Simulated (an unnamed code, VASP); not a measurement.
# SnO2 (rutile SnO2, size series) in two plane-wave programs

Aim: how closely do two programs agree when they are given the same cell, functional and k mesh? The cell is taken from a series of runs on this material, whose earlier steps may have relaxed, scaled, displaced or heated it; both programs get it as it stands.

Program: the unnamed code. Level of theory: plane waves, with VASP 6.6.1 beside it; revPBE. Results are calculated unless marked as measured.

## 1. The structure

The cell holds 216 atoms: 72 Sn and 144 O. Cell: a = 14.581 Å, b = 14.581 Å, c = 12.992 Å, α = 90.0°, β = 90.0°, γ = 90.0°. It derives from SnO2 (rutile), repeated 3×3×4. As first built, before any earlier steps moved the atoms or strained the cell (in the runner's words): rutile SnO2 (cell 4.737, 4.737, 3.186, 90, 90, 90), 3 x 3 x 4 conventional cells; ideal positions.

## 2. VASP: single point, revPBE

A single point takes one fixed geometry, so differences don't come from the geometry; what else differs is listed under the comparison.

Lines of VASP's logs that name or quote its potential files are left out.

Contents of INCAR:

```
SYSTEM = SnO2
PREC = Accurate
ENCUT = 600
EDIFF = 1E-06
NELM = 120
ISMEAR = 0
SIGMA = 0.05
LREAL = Auto
ALGO = Normal
GGA = RE
NBANDS = 1087
LORBIT = 11
LWAVE = .FALSE.
LCHARG = .FALSE.
ISIF = 2
LASPH = .TRUE.
GGA_COMPAT = .FALSE.
EFERMI = MIDGAP
```

Contents of POSCAR:

```
SnO2
1.0
   14.5814900000      0.0000000000      0.0000000000
    0.0000000000     14.5814900000      0.0000000000
    0.0000000000      0.0000000000     12.9915000000
Sn O
72 144
Direct
    0.0000000000      0.0000000000      0.0000000000
    0.1666700000      0.1666700000      0.1250000000
    0.0000000000      0.0000000000      0.2500000000
    0.1666700000      0.1666700000      0.3750000000
    0.0000000000      0.0000000000      0.5000000000
    0.1666700000      0.1666700000      0.6250000000
    0.0000000000      0.0000000000      0.7500000000
    0.1666700000      0.1666700000      0.8750000000
    0.0000000000      0.3333300000      0.0000000000
    0.1666700000      0.5000000000      0.1250000000
    0.0000000000      0.3333300000      0.2500000000
    0.1666700000      0.5000000000      0.3750000000
    0.0000000000      0.3333300000      0.5000000000
    0.1666700000      0.5000000000      0.6250000000
    0.0000000000      0.3333300000      0.7500000000
    0.1666700000      0.5000000000      0.8750000000
    0.0000000000      0.6666700000      0.0000000000
    0.1666700000      0.8333300000      0.1250000000
    0.0000000000      0.6666700000      0.2500000000
    0.1666700000      0.8333300000      0.3750000000
    0.0000000000      0.6666700000      0.5000000000
    0.1666700000      0.8333300000      0.6250000000
    0.0000000000      0.6666700000      0.7500000000
    0.1666700000      0.8333300000      0.8750000000
    0.3333300000      0.0000000000      0.0000000000
    0.5000000000      0.1666700000      0.1250000000
    0.3333300000      0.0000000000      0.2500000000
    0.5000000000      0.1666700000      0.3750000000
    0.3333300000      0.0000000000      0.5000000000
    0.5000000000      0.1666700000      0.6250000000
[... 180 atom lines left out ...]
    0.7310600000      0.9356100000      0.6250000000
    0.9356100000      0.7310600000      0.6250000000
    0.7689400000      0.7689400000      0.7500000000
    0.8977200000      0.8977200000      0.7500000000
    0.7310600000      0.9356100000      0.8750000000
    0.9356100000      0.7310600000      0.8750000000
```

Contents of KPOINTS:

```
Automatic mesh
0
Gamma
1 1 1
0 0 0
```

Potentials, in the order of the species: Sn_d and O (PBE family, release 64).

Command:

```sh
$ export OMP_NUM_THREADS=3
$ mpirun -np 1 vasp_gam
```

Log:

```text
[banner, memory and clock lines left out]
running    1 mpi-ranks, on    1 nodes
[...]
Offloading initialized ...    1 GPUs detected
[...]
|                                                                             |
|               ----> ADVICE to this user running VASP <----                  |
|                                                                             |
|     You enforced a specific xc type in the INCAR file but a different       |
|     [... a line on the potential file left out ...]
|     I HOPE YOU KNOW WHAT YOU ARE DOING!                                     |
|                                                                             |

 LDA part: xc-table for (Slater+PW92), standard interpolation
 POSCAR, INCAR and KPOINTS ok, starting setup
[...]
entering main loop
       N       E                     dE             d eps       ncg     rms          rms(c)
DAV:   1     0.577572192686E+05    0.57757E+05   -0.82252E+05  2190   0.325E+03
DAV:   2     0.143160707760E+05   -0.43441E+05   -0.41891E+05  2174   0.101E+03
DAV:   3     0.836847749648E+03   -0.13479E+05   -0.12579E+05  2430   0.403E+02
DAV:   4    -0.134985005868E+04   -0.21867E+04   -0.21233E+04  2485   0.172E+02
[...]
DAV:  17    -0.126951459924E+04   -0.44878E-05   -0.25476E-06  1628   0.230E-03    0.594E-04
DAV:  18    -0.126951460047E+04   -0.12217E-05   -0.39407E-07  1276   0.129E-03    0.533E-04
DAV:  19    -0.126951460040E+04    0.62108E-07   -0.11323E-07  1276   0.859E-04
   1 F= -.12695146E+04 E0= -.12695146E+04  d E =-.278964E-15
```

OUTCAR, selected parts (step 2):

```text
  FREE ENERGIE OF THE ION-ELECTRON SYSTEM (eV)
  ---------------------------------------------------
  free  energy   TOTEN  =     -1269.5146004035 eV

  energy  without entropy=    -1269.5146004035  energy(sigma->0) =    -1269.51460040

[... 2 further parts left out ...]
[key lines of the parts left out:]
E-fermi :   5.7415
```

The run ends at a pressure of 0.33 GPa, with forces up to 0.017 eV/Å.

## 3. The unnamed code: single point, revPBE

The unnamed code runs on its default PAW (the set named soft_2) files.

The same cell, functional, mesh and smearing now go to the unnamed code, which takes its cutoff from its data sets.

Contents of input.yaml:

```yaml
crystal:
  lattice:
    - [14.58149, 0.0, 0.0]
    - [0.0, 14.58149, 0.0]
    - [0.0, 0.0, 12.9915]
  atoms:
    - { symbol: Sn, position: [1.0, 0.0, 1.0] }
    - { symbol: Sn, position: [0.16667, 0.16667, 0.125] }
    - { symbol: O, position: [0.10228, 0.10228, 0.0] }
    - { symbol: O, position: [0.23106, 0.23106, 1.0] }
    - { symbol: O, position: [0.06439, 0.26894, 0.125] }
    - { symbol: O, position: [0.26894, 0.06439, 0.125] }
    - { symbol: Sn, position: [1.0, 0.0, 0.25] }
    - { symbol: Sn, position: [0.16667, 0.16667, 0.375] }
    - { symbol: O, position: [0.10228, 0.10228, 0.25] }
    - { symbol: O, position: [0.23106, 0.23106, 0.25] }
    - { symbol: O, position: [0.06439, 0.26894, 0.375] }
    - { symbol: O, position: [0.26894, 0.06439, 0.375] }
    - { symbol: Sn, position: [1.0, 0.0, 0.5] }
    - { symbol: Sn, position: [0.16667, 0.16667, 0.625] }
    - { symbol: O, position: [0.10228, 0.10228, 0.5] }
    - { symbol: O, position: [0.23106, 0.23106, 0.5] }
    - { symbol: O, position: [0.06439, 0.26894, 0.625] }
    - { symbol: O, position: [0.26894, 0.06439, 0.625] }
    - { symbol: Sn, position: [1.0, 0.0, 0.75] }
    - { symbol: Sn, position: [0.16667, 0.16667, 0.875] }
    - { symbol: O, position: [0.10228, 0.10228, 0.75] }
    - { symbol: O, position: [0.23106, 0.23106, 0.75] }
    - { symbol: O, position: [0.06439, 0.26894, 0.875] }
    - { symbol: O, position: [0.26894, 0.06439, 0.875] }
    - { symbol: Sn, position: [1.0, 0.33333, 0.0] }
    - { symbol: Sn, position: [0.16667, 0.5, 0.125] }
    - { symbol: O, position: [0.10228, 0.43561, 1.0] }
    - { symbol: O, position: [0.23106, 0.56439, 1.0] }
    - { symbol: O, position: [0.06439, 0.60228, 0.125] }
    - { symbol: O, position: [0.26894, 0.39772, 0.125] }
[... 180 atom lines left out ...]
    - { symbol: Sn, position: [0.66667, 0.66667, 0.75] }
    - { symbol: Sn, position: [0.83333, 0.83333, 0.875] }
    - { symbol: O, position: [0.76894, 0.76894, 0.75] }
    - { symbol: O, position: [0.89772, 0.89772, 0.75] }
    - { symbol: O, position: [0.73106, 0.93561, 0.875] }
    - { symbol: O, position: [0.93561, 0.73106, 0.875] }
kpoints:
  mp_grid: { grid: [1, 1, 1] }
hamiltonian:
  xc: revpbe
scf:
  occupations: { method: gaussian, width: 0.05 }
output:
  forces: true
  stress: true
  populations: true
  dos:
    method: { smearing: { sigma: 0.15 } }
    de: 0.1
    projected: { site_lists: { O: [O], Sn: [Sn] } }
  eigenvalues: true
  write_density: true
  write_potential: true
  volumetric_format: npy
  elf: true
```

Command:

```sh
$ dft run input.yaml --threads 8 --pin off --max-ram 15872MiB --backend cpu --events-out ev --progress --plain --runs-dir out
```

Log:

```text
Warning: the atoms were moved onto the symmetric positions of the space group found under crystal.symmetry.tolerance 1.0e-5 (fractional; no operation is sought that the atoms, as they stand in a round, miss by more than twice it, and no atom is moved by as much as it), and the run uses the moved positions. Before a round's move an operation carried an atom to 1.37e-4 Å from where it should land, the largest such dist [...]
[...]
--- Löwdin populations: 216 sites ---
  site symbol       q [e]
     0     Sn     12.2719
     1     Sn     12.2719
     2      O      6.8009
     3      O      6.8009
     4      O      6.8009
     5      O      6.8009
     6     Sn     12.2719
     7     Sn     12.2719
     8      O      6.8009
     9      O      6.8009
    10      O      6.8009
    11      O      6.8009
    12     Sn     12.2719
    13     Sn     12.2719
    14      O      6.8009
    15      O      6.8009
    16      O      6.8009
    17      O      6.8009
    18     Sn     12.2719
    19     Sn     12.2719
    20      O      6.8009
    21      O      6.8009
    22      O      6.8009
    23      O      6.8009
[...]
208      O      6.8009
   209      O      6.8009
   210     Sn     12.2719
   211     Sn     12.2719
   212      O      6.8009
   213      O      6.8009
   214      O      6.8009
   215      O      6.8009
  spilling = 0.004861 (of n_electrons = 1872.000000)
```

Run time: 97 s. Hardware: 8 threads of Arm Neoverse V2, shared host; peak memory 6.7 GiB.

## 4. Comparison

Known differences besides the potentials themselves: the unnamed code makes its cores anew for this functional, VASP keeps those of its PBE data sets; the unnamed code takes its cutoff from its data sets, VASP runs at 600 eV. Total energies have different zeros and are not compared.

The two programs side by side:

```tsv
quantity	unnamed code	VASP	difference
pressure (GPa)	0.00	0.33	-0.33
gap on the k mesh (eV)	0.586	0.574	+0.012
```

The largest component of a force difference here is 13 meV/Å. A gap on the mesh is an upper bound, since the band edges may lie between its points.

## 5. Outcome

```
difference in gap on the k mesh (single point, revPBE) : 0.012 eV
r.m.s. force difference (single point, revPBE)         : 8.1 meV/Å
```

The r.m.s. force difference is 8.1 meV/Å (single point, revPBE), within the 12 meV/Å picked in this series as the mark of a large difference. How closely two codes agree says nothing of how well the functional describes the real material.

[Lines on the potential files, build, host, timing and source positions are cut from VASP's logs without a mark.]

[Logs are printed without paths, hosts, clocks, repeated set-up lines and the standing remarks that a program may print on its own settings, such as how far it seeks lower states.]

[Hosts, paths, dates, database ids (printed as entryN), source tags and the programs' standing remarks are cut or masked in the printed files.]

[VASP runs that did not converge can be left out without a line of their own.]
